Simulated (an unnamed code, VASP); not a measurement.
One calculation of SnSO (T1 sheet), two programs

```xyz
3
Lattice="3.2557 0.0000 0.0000 -1.6278 2.8195 0.0000 0.0000 0.0000 18.4428" Properties=species:S:1:pos:R:3 pbc="T T T"
Sn    0.0000    0.0000    9.5211
O     0.0000    1.8797   10.4428
S     1.6278    0.9398    8.0000
```

Change from the starting cell: plane stretched by 0.95, PAW files.

Alike in both runs: task single point; functional r2SCAN; k mesh 15 × 15 × 1; occupations fermi-dirac, width 0.03 eV; no spin polarisation.

|  | VASP | unnamed code |
| --- | --- | --- |
| version | VASP 6.6.1 | unnamed code |
| potentials or method | VASP PAW PBE potentials, release 64 (Sn_d, O, S) | PAW with the unnamed code's default frozen-core files, scalar-relativistic |
| plane-wave cutoff (eV) | 520 | 500 |
| valence electrons in the cell | 26 | 26 |

```csv
,VASP,unnamed code,unnamed code less VASP
gap on the k mesh at the Fermi level (eV),1.15,1.17,+0.020
rms of the force components (eV/Å),0.545,0.523,-0.0221
```

Atom by atom the forces differ by 0.055 eV/Å (rms over components).

Caveats: the PAW data sets were made with another functional, which shifts forces and pressure a little (VASP); spin-orbit coupling is left out, which moves the levels of the heavy elements.

Cost of the runs:

|  | VASP | unnamed code |
| --- | --- | --- |
| wall time | not given | 17 s |
| run on | 1 core | 2 threads |
| processor | Intel Xeon Platinum 8259CL (Skylake/Cascade Lake) | Arm Neoverse V1 |
| launch command | `mpirun -np 1 vasp_std > vasp.out` | `dft run input.yaml --threads 2 --pin off --max-ram 4096MiB --backend cpu --events-out ev --progress --plain --runs-dir out` |

Each run was timed once on a host shared with other jobs, which can slow it. A time includes anything else that the run computed. The unnamed code was a development build. These times show the scale of the cost.
